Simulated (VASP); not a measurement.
# MoSeS in VASP: settings compared, part 2 of 2

VASP 6.6.1. The steps go on from the part before.

## Step 4: Relaxation of cell and atoms, LDA, collinear spin, ferromagnetic start

The input, INCAR:

```
  PREC = Accurate
  ENCUT = 600
  EDIFF = 1E-6
  ISMEAR = 0
  SIGMA = 0.03
  LREAL = F
  LASPH = T
  NELM = 150
  ALGO = Normal
  ISIF = 3
  LWAVE = F
  LCHARG = F
  ISPIN = 2
  MAGMOM = 1 0 0
  LORBIT = 11
  LMAXMIX = 4
  GGA = CA
  IBRION = 2
  NSW = 90
  EDIFFG = -0.01
  AMIX = 0.2
  BMIX = 1E-4
  AMIX_MAG = 0.8
  BMIX_MAG = 1E-4
  LATTICE_CONSTRAINTS = .TRUE. .TRUE. .FALSE.
```

The input, KPOINTS:

```
regular mesh
0
Gamma
  12 12 1
```

The input, POSCAR:

```
MoSeS
1.0
    3.4394182400      0.0000000000      0.0000000000
   -1.7197091200      2.9786235700      0.0000000000
    0.0000000000      0.0000000000     21.2290008000
Mo S Se
1 1 1
Direct
    0.0000000000      0.0000000000      0.5000000000
    0.3333333300      0.6666666700      0.5760516400
    0.3333333300      0.6666666700      0.4239483600
```

Potentials or basis: VASP PAW LDA potentials, release 64 (Mo_sv, S, Se).

Launch:

```bash
cat potpaw_LDA.64/Mo_sv/POTCAR potpaw_LDA.64/S/POTCAR potpaw_LDA.64/Se/POTCAR > POTCAR
mpirun -np 1 vasp_std > vasp.out
```

OUTCAR:

```text
PREC = Accurate
   ENCUT = 600
   EDIFF = 1E-6
   ISMEAR = 0
   LREAL = F
   LASPH = T
   NELM = 150
   ISIF = 3
   ISPIN = 2
   LORBIT = 11
   GGA = CA
   IBRION = 2
   NSW = 90
   EDIFFG = -0.01
   AMIX = 0.2
   AMIX_MAG = 0.8

 ion  position               nearest neighbor table
   1  0.000  0.000  0.500-   2 2.56   3 2.56   2 2.56   3 2.56   2 2.56   3 2.56
   2  0.333  0.667  0.576-   1 2.56   1 2.56   1 2.56
   3  0.333  0.667  0.424-   1 2.56   1 2.56   1 2.56

  LATTYP: Found a hexagonal cell.
 ALAT       =     3.4394182400
 C/A-ratio  =     6.1722649933

  Lattice vectors:

 A1 = (   3.4394182400,   0.0000000000,   0.0000000000)
 A2 = (  -1.7197091200,   2.9786235700,   0.0000000000)
 A3 = (   0.0000000000,   0.0000000000,  21.2290008000)

Analysis of symmetry for initial positions (statically):
=====================================================================
 Subroutine PRICEL returns:
 Original cell was already a primitive cell.

 Routine SETGRP: Setting up the symmetry group for a
 hexagonal supercell.

 Subroutine GETGRP returns: Found  6 space group operations
 (whereof  6 operations were pure point group operations)
 out of a pool of 24 trial point group operations.

The static configuration has the point symmetry C_3v.

Analysis of symmetry for dynamics (positions and initial velocities):
[... 291 lines left out ...]
 number of electron      26.0000000 magnetization      -0.0000000

 number of electron      26.0000000 magnetization       0.0000000
[... 75 lines left out ...]
 number of electron      26.0000000 magnetization      -0.0000000

 number of electron      26.0000000 magnetization       0.0000000

 Free energy of the ion-electron system (eV)
  ---------------------------------------------------
  ext. energy  EPLUGINS =         0.00000000
  ---------------------------------------------------
  free energy    TOTEN  =       -23.41698910 eV

  energy without entropy =      -23.41698910  energy(sigma->0) =      -23.41698910

 E-fermi :  -1.8512     XC(G=0):  -3.7996

 val. band max:       -2.1622261831   @ k =   0.3333   0.3333   0.0000
 cond. band min:      -0.4122186529   @ k =   0.3333   0.3333   0.0000
 fundamental gap:      1.7500075302
 Fermi energy:        -1.8512035307

 spin component 1

 k-point     1 :       0.0000    0.0000    0.0000
  band No.  band energies     occupation
      1     -62.5311      1.00000
      2     -36.9275      1.00000
      3     -36.6587      1.00000
      4     -36.6587      1.00000
      5     -16.5747      1.00000
      6     -15.1535      1.00000
[... 375 lines left out ...]
      4     -36.8373      1.00000
      5     -14.2891      1.00000
      6     -13.9903      1.00000
[... 10 lines left out ...]
     17       2.8188      0.00000
     18       4.9250      0.00000
 Fermi energy:        -1.8512035307

 spin component 2

 k-point     1 :       0.0000    0.0000    0.0000
  band No.  band energies     occupation
      1     -62.5311      1.00000
      2     -36.9275      1.00000
      3     -36.6587      1.00000
      4     -36.6587      1.00000
      5     -16.5747      1.00000
      6     -15.1535      1.00000
[... 418 lines left out ...]
  FREE ENERGIE OF THE ION-ELECTRON SYSTEM (eV)
  ---------------------------------------------------
  free  energy   TOTEN  =       -23.4169890993 eV

  energy  without entropy=      -23.4169890993  energy(sigma->0) =      -23.41698910

 reached required accuracy - stopping structural energy minimisation

 total charge

# of ion       s       p       d       tot
------------------------------------------
    1        2.294   6.218   4.021  12.534
    2        1.359   2.342   0.000   3.701
    3        1.484   2.351   0.070   3.905
--------------------------------------------------
tot          5.137  10.912   4.091  20.140

 magnetization (x)

# of ion       s       p       d       tot
------------------------------------------
    1        0.000  -0.000   0.000   0.000
    2       -0.000  -0.000   0.000  -0.000
    3        0.000  -0.000  -0.000  -0.000
--------------------------------------------------
tot          0.000  -0.000   0.000  -0.000
```

CONTCAR:

```text
MoSeS
   1.00000000000000
     3.1847589101214520    0.0000000000000000    0.0000000000000000
    -1.5923794550607260    2.7580821210319724    0.0000000000000000
     0.0000000000000000    0.0000000000000000   21.2290008000000014
  Mo              S               Se
     1     1     1
Direct
     0.0000000000000000    0.0000000000000000    0.5027565616381371
     0.3333333300000021    0.6666666699999979    0.5742520026552880
     0.3333333300000021    0.6666666699999979    0.4229914357065749

  0.00000000E+00  0.00000000E+00  0.00000000E+00
  0.00000000E+00  0.00000000E+00  0.00000000E+00
  0.00000000E+00  0.00000000E+00  0.00000000E+00
```

It took 17 min on 1 thread of Intel Xeon Platinum 8559C (Emerald Rapids), shared host; peak memory 0.43 GiB.

Results:

- Free energy: -23.4170 eV
- Relaxed volume: 62.16 Å³/atom
- Relaxed cell: a = 3.185 Å, b = 3.185 Å, c = 21.229 Å, α = 90.00°, β = 90.00°, γ = 120.00°
- Space group after relaxing (to 0.05 Å): P3m1 (No. 156)
- Energy gained by relaxing: 236.6 meV/atom
- Ionic steps: 12
- Largest force after relaxing: 0.007 eV/Å
- Band gap on the k mesh: 1.75 eV, direct
- Net moment: 0.00 μB per cell
- Valence electrons inside the program's atomic spheres: Mo 12.53; S 3.70; Se 3.90

Forces on the atoms (eV/Å):
```
Mo   0.000  0.000  0.002
S    0.000  0.000  0.005
Se   0.000  0.000 -0.007
```

The path:
| step | energy change (eV) | largest force (eV/Å) | pressure (GPa) | volume (Å³) |
| --- | --- | --- | --- | --- |
| 1 | 0.0000 | 2.2510 | -4.65 | 217.49 |
| 2 | -0.1798 | 3.5393 | 7.46 | 169.47 |
| 3 | -0.6952 | 0.5579 | 0.23 | 189.18 |
| 4 | -0.6954 | 0.5830 | 0.35 | 188.63 |
| 5 | -0.7057 | 0.3475 | 0.00 | 187.82 |
| 6 | -0.7057 | 0.3081 | 0.03 | 187.88 |
| 7 | -0.7098 | 0.0573 | -0.09 | 186.60 |
| 8 | -0.7098 | 0.0292 | -0.05 | 186.70 |
| 9 | -0.7098 | 0.0175 | -0.06 | 186.74 |
| 10 | -0.7099 | 0.0228 | 0.03 | 186.25 |
| 11 | -0.7099 | 0.0112 | 0.02 | 186.40 |
| 12 | -0.7099 | 0.0069 | 0.00 | 186.47 |

Final structure:
```
Mo S Se
1.0
     3.18476    0.00000    0.00000
    -1.59238    2.75808    0.00000
     0.00000    0.00000   21.22900
Mo S Se
1 1 1
Direct
  0.00000 0.00000 0.50276
  0.33333 0.66667 0.57425
  0.33333 0.66667 0.42299
```

## Step 5: Relaxation of cell and atoms, LDA, collinear spin, ferromagnetic start

This run uses another cell than the first one, of 62.16 Å³/atom, 0.857 times its volume.

INCAR, as its differences from that of step 4:

```diff
@@ -2,3 +2,3 @@
   ENCUT = 600
-  EDIFF = 1E-6
+  EDIFF = 1E-7
   ISMEAR = 0
@@ -19,3 +19,3 @@
   NSW = 90
-  EDIFFG = -0.01
+  EDIFFG = -0.005
   AMIX = 0.2
```

KPOINTS is that of step 4.

The input, POSCAR:

```
MoSeS                                   
1.0
    3.1847589101      0.0000000000      0.0000000000
   -1.5923794551      2.7580821210      0.0000000000
    0.0000000000      0.0000000000     21.2290008000
  Mo              S               Se            
     1     1     1
Direct
     0.0000000000000000    0.0000000000000000    0.5027565616381371
     0.3333333300000021    0.6666666699999979    0.5742520026552880
     0.3333333300000021    0.6666666699999979    0.4229914357065749
```

Potentials or basis: VASP PAW LDA potentials, release 64 (Mo_sv, S, Se).

Launch:

```bash
cat potpaw_LDA.64/Mo_sv/POTCAR potpaw_LDA.64/S/POTCAR potpaw_LDA.64/Se/POTCAR > POTCAR
mpirun -np 1 vasp_std > vasp.out
```

OUTCAR:

```text
PREC = Accurate
   ENCUT = 600
   EDIFF = 1E-7
   ISMEAR = 0
   LREAL = F
   LASPH = T
   NELM = 150
   ISIF = 3
   ISPIN = 2
   LORBIT = 11
   GGA = CA
   IBRION = 2
   NSW = 90
   EDIFFG = -0.005
   AMIX = 0.2
   AMIX_MAG = 0.8

 ion  position               nearest neighbor table
   1  0.000  0.000  0.503-   2 2.38   2 2.38   2 2.38   3 2.50   3 2.50   3 2.50
   2  0.333  0.667  0.574-   1 2.38   1 2.38   1 2.38
   3  0.333  0.667  0.423-   1 2.50   1 2.50   1 2.50

  LATTYP: Found a hexagonal cell.
 ALAT       =     3.1847589101
 C/A-ratio  =     6.6658109450

  Lattice vectors:

 A1 = (   3.1847589101,   0.0000000000,   0.0000000000)
 A2 = (  -1.5923794551,   2.7580821210,   0.0000000000)
 A3 = (   0.0000000000,   0.0000000000,  21.2290008000)

Analysis of symmetry for initial positions (statically):
=====================================================================
 Subroutine PRICEL returns:
 Original cell was already a primitive cell.

 Routine SETGRP: Setting up the symmetry group for a
 hexagonal supercell.

 Subroutine GETGRP returns: Found  6 space group operations
 (whereof  6 operations were pure point group operations)
 out of a pool of 24 trial point group operations.

The static configuration has the point symmetry C_3v.

Analysis of symmetry for dynamics (positions and initial velocities):
=====================================================================
 Subroutine PRICEL returns:
 Original cell was already a primitive cell.

 Routine SETGRP: Setting up the symmetry group for a
 hexagonal supercell.

 Subroutine GETGRP returns: Found  6 space group operations
 (whereof  6 operations were pure point group operations)
 out of a pool of 24 trial point group operations.

The dynamic configuration has the point symmetry C_3v.

Analysis of structural, dynamic, and magnetic symmetry:
[... 147 lines left out ...]
--------------------------------------- Ionic step        1  -------------------------------------------

 number of electron      26.0000000 magnetization      -0.0000958

 number of electron      26.0000000 magnetization       0.0000071

 Free energy of the ion-electron system (eV)
  ---------------------------------------------------
  ext. energy  EPLUGINS =         0.00000000
  ---------------------------------------------------
  free energy    TOTEN  =       -23.41514652 eV

  energy without entropy =      -23.41514652  energy(sigma->0) =      -23.41514652

------------------------ aborting loop because EDIFF is reached ----------------------------------------

  FORCE on cell =-STRESS in cart. coord.  units (eV):
  Direction    XX          YY          ZZ          XY          YZ          ZX
  --------------------------------------------------------------------------------------
  -------------------------------------------------------------------------------------
  Total       -0.0290933     -0.0290933      0.0008051      0.0000000      0.0000000      0.0000000
  in kB       -0.2499715     -0.2499715      0.0069172      0.0000000      0.0000000      0.0000000
  external PRESSURE =      -0.1643419 kB  Pullay stress =       0.0000000 kB
[... 141 lines left out ...]
--------------------------------------- Ionic step        5  -------------------------------------------

 number of electron      26.0000000 magnetization      -0.0000000

 Free energy of the ion-electron system (eV)
  ---------------------------------------------------
  ext. energy  EPLUGINS =         0.00000000
  ---------------------------------------------------
  free energy    TOTEN  =       -23.41516156 eV

  energy without entropy =      -23.41516156  energy(sigma->0) =      -23.41516156

 E-fermi :  -1.8474     XC(G=0):  -3.8011

 val. band max:       -2.1584589190   @ k =   0.3333   0.3333   0.0000
 cond. band min:      -0.4042016293   @ k =   0.3333   0.3333   0.0000
 fundamental gap:      1.7542572896
 Fermi energy:        -1.8473528740

 spin component 1

 k-point     1 :       0.0000    0.0000    0.0000
  band No.  band energies     occupation
      1     -62.5265      1.00000
      2     -36.9240      1.00000
      3     -36.6539      1.00000
      4     -36.6539      1.00000
      5     -16.5737      1.00000
      6     -15.1532      1.00000
[... 375 lines left out ...]
      4     -36.8336      1.00000
      5     -14.2846      1.00000
      6     -13.9859      1.00000
[... 10 lines left out ...]
     17       2.8255      0.00000
     18       4.9308      0.00000
 Fermi energy:        -1.8473528740

 spin component 2

 k-point     1 :       0.0000    0.0000    0.0000
  band No.  band energies     occupation
      1     -62.5265      1.00000
      2     -36.9240      1.00000
      3     -36.6539      1.00000
      4     -36.6539      1.00000
      5     -16.5737      1.00000
      6     -15.1532      1.00000
[... 418 lines left out ...]
  FREE ENERGIE OF THE ION-ELECTRON SYSTEM (eV)
  ---------------------------------------------------
  free  energy   TOTEN  =       -23.4151615607 eV

  energy  without entropy=      -23.4151615607  energy(sigma->0) =      -23.41516156

 reached required accuracy - stopping structural energy minimisation

 total charge

# of ion       s       p       d       tot
------------------------------------------
    1        2.295   6.218   4.021  12.534
    2        1.359   2.342   0.000   3.701
    3        1.484   2.351   0.070   3.905
--------------------------------------------------
tot          5.137  10.912   4.091  20.141

 magnetization (x)

# of ion       s       p       d       tot
------------------------------------------
    1        0.000  -0.000  -0.000  -0.000
    2       -0.000   0.000   0.000   0.000
    3        0.000   0.000  -0.000   0.000
--------------------------------------------------
tot          0.000   0.000  -0.000   0.000
```

Run time: 6.3 min. Hardware: 1 thread of Intel Xeon Platinum 8559C (Emerald Rapids), shared host; peak memory 0.4 GiB.

What came out:

```
Free energy                                           : -23.4152 eV
Relaxed volume                                        : 62.12 Å³/atom
Relaxed cell                                          : a = 3.184 Å, b = 3.184 Å, c = 21.229 Å, α = 90.00°, β = 90.00°, γ = 120.00°
Space group after relaxing (to 0.05 Å)                : P3m1 (No. 156)
Energy gained by relaxing                             : 0.0 meV/atom
Ionic steps                                           : 5
Band gap on the k mesh                                : 1.75 eV, direct
Net moment                                            : 0.00 μB per cell
Valence electrons inside the program's atomic spheres : Mo 12.53; S 3.70; Se 3.90
```

Final structure:
```
Mo S Se
1.0
     3.18378    0.00000    0.00000
    -1.59189    2.75723    0.00000
     0.00000    0.00000   21.22900
Mo S Se
1 1 1
Direct
  0.00000 0.00000 0.50276
  0.33333 0.66667 0.57428
  0.33333 0.66667 0.42296
```

Levels at points of the mesh, in eV from the valence-band top:
Spin up:
| k point | band 11 | band 12 | band 13 | band 14 | band 15 | band 16 |
| --- | --- | --- | --- | --- | --- | --- |
| (0.00, 0.00, 0.00) | -1.14 | -1.14 | -0.10 | 3.02 | 3.02 | 3.40 |
| (0.50, 0.00, 0.00) | -1.92 | -0.62 | -0.61 | 2.30 | 2.70 | 3.83 |
Spin down:
```csv
k point,band 9,band 10,band 11,band 12,band 13,band 14,band 15,band 16,band 17,band 18
"(0.00, 0.00, 0.00)",-2.48,-2.02,-1.14,-1.14,-0.10,3.02,3.02,3.40,3.40,5.05
"(0.50, 0.00, 0.00)",-4.00,-3.02,-1.92,-0.62,-0.61,2.30,2.70,3.83,4.44,5.93
```

## Step 6: Relaxation of cell and atoms, PBEsol, collinear spin, ferromagnetic start

The input, INCAR:

```
  PREC = Accurate
  ENCUT = 600
  EDIFF = 1E-6
  ISMEAR = 0
  SIGMA = 0.03
  LREAL = False
  LASPH = True
  NELM = 150
  ALGO = Normal
  ISIF = 3
  LWAVE = False
  LCHARG = False
  ISPIN = 2
  MAGMOM = 1 0 0
  LORBIT = 11
  LMAXMIX = 4
  GGA = PS
  IBRION = 2
  NSW = 90
  EDIFFG = -0.01
  AMIX = 0.2
  BMIX = 1E-4
  AMIX_MAG = 0.8
  BMIX_MAG = 1E-4
  LATTICE_CONSTRAINTS = .TRUE. .TRUE. .FALSE.
```

KPOINTS is that of step 5.

The input, POSCAR:

```
MoSeS
1.0
    3.4394182400      0.0000000000      0.0000000000
   -1.7197091200      2.9786235700      0.0000000000
    0.0000000000      0.0000000000     21.2290008000
Mo S Se
1 1 1
Direct
    0.0000000000      0.0000000000      0.5000000000
    0.3333333300      0.6666666700      0.5760516400
    0.3333333300      0.6666666700      0.4239483600
```

Potentials or basis: VASP PAW PBE potentials, release 64 (Mo_sv, S, Se).

Launch:

```bash
cat potpaw_PBE.64/Mo_sv/POTCAR potpaw_PBE.64/S/POTCAR potpaw_PBE.64/Se/POTCAR > POTCAR
mpirun -np 1 vasp_std > vasp.out
```

Wall time 14 min (1 thread of Intel Xeon 6975P-C (Granite Rapids), shared host); peak memory 0.6 GiB.

It converged, with:

```yaml
Free_energy: -22.4859 eV
Relaxed_volume: 62.92 Å³/atom
Relaxed_cell: a = 3.204 Å, b = 3.204 Å, c = 21.229 Å, α = 90.00°, β = 90.00°, γ = 120.00°
Space_group_after_relaxing_to_0.05_Å: P3m1 (No. 156)
Energy_gained_by_relaxing: 196.5 meV/atom
Ionic_steps: 10
Largest_force_after_relaxing: 0.006 eV/Å
Band_gap_on_the_k_mesh: 1.70 eV, direct
Net_moment: 0.00 μB per cell
Valence_electrons_inside_the_program's_atomic_spheres: Mo 12.48; S 3.68; Se 3.88
```

Forces on the atoms (eV/Å):
```
Mo   0.000  0.000  0.006
S    0.000  0.000 -0.001
Se   0.000  0.000 -0.005
```

Step by step:
```csv
step,energy change (eV),largest force (eV/Å),pressure (GPa),volume (Å³)
1,0.0000,2.0582,-4.11,217.49
2,-0.1970,3.1042,5.99,174.23
3,-0.5757,0.5181,0.24,191.52
4,-0.5758,0.5351,0.36,191.02
5,-0.5862,0.2772,0.04,190.13
6,-0.5864,0.3097,0.00,190.02
7,-0.5892,0.1202,-0.08,188.71
8,-0.5896,0.0207,-0.06,189.04
9,-0.5896,0.0155,0.03,188.57
10,-0.5896,0.0061,0.01,188.77
```

Final structure:
```xyz
3
Lattice="3.2043 0.0000 0.0000 -1.6022 2.7750 0.0000 0.0000 0.0000 21.2290" Properties=species:S:1:pos:R:3 pbc="T T T"
Mo    0.0000    0.0000   10.6731
S     0.0000    1.8500   12.1970
Se    0.0000    1.8500    8.9734
```

Levels at points of the mesh, in eV from the valence-band top:
Spin up:
```csv
k point,band 10,band 11,band 12,band 13,band 14,band 15,band 16,band 17
"(0.00, 0.00, 0.00)",-1.99,-1.15,-1.15,-0.08,2.95,2.95,3.32,3.32
"(0.50, 0.00, 0.00)",-3.00,-1.93,-0.66,-0.65,2.24,2.64,3.79,4.36
```
Spin down:
| k point | band 11 | band 12 | band 13 | band 14 | band 15 | band 16 |
| --- | --- | --- | --- | --- | --- | --- |
| (0.00, 0.00, 0.00) | -1.15 | -1.15 | -0.08 | 2.95 | 2.95 | 3.32 |
| (0.50, 0.00, 0.00) | -1.93 | -0.66 | -0.65 | 2.24 | 2.64 | 3.79 |

Caveat: the PAW data sets were made with another functional, which shifts forces and pressure a little. A hybrid or GW would open this gap; PBEsol tends to underestimate it.

## Step 7: Summary

```csv
level,potentials or basis,gap on the mesh (eV),moment (μB),relaxed volume (Å³/atom)
PBE+D3(BJ),"VASP PAW PBE potentials, release 64 (Mo_sv, S, Se)",1.67,0.00,63.44
LDA,"VASP PAW LDA potentials, release 64 (Mo_sv, S, Se)",1.75,0.00,62.12
PBEsol,"VASP PAW PBE potentials, release 64 (Mo_sv, S, Se)",1.70,0.00,62.92
```

Alike in all rows: task relaxation of cell and atoms; spin collinear, ferromagnetic start; cell relaxed; k mesh 12 × 12 × 1; cutoff (eV) 600; smearing gaussian 0.03 eV.

Caveats: the PAW data sets were made with another functional, which shifts forces and pressure a little (some runs).

Total energies depend on the potentials used, so only differences within one code and one set of settings carry meaning.
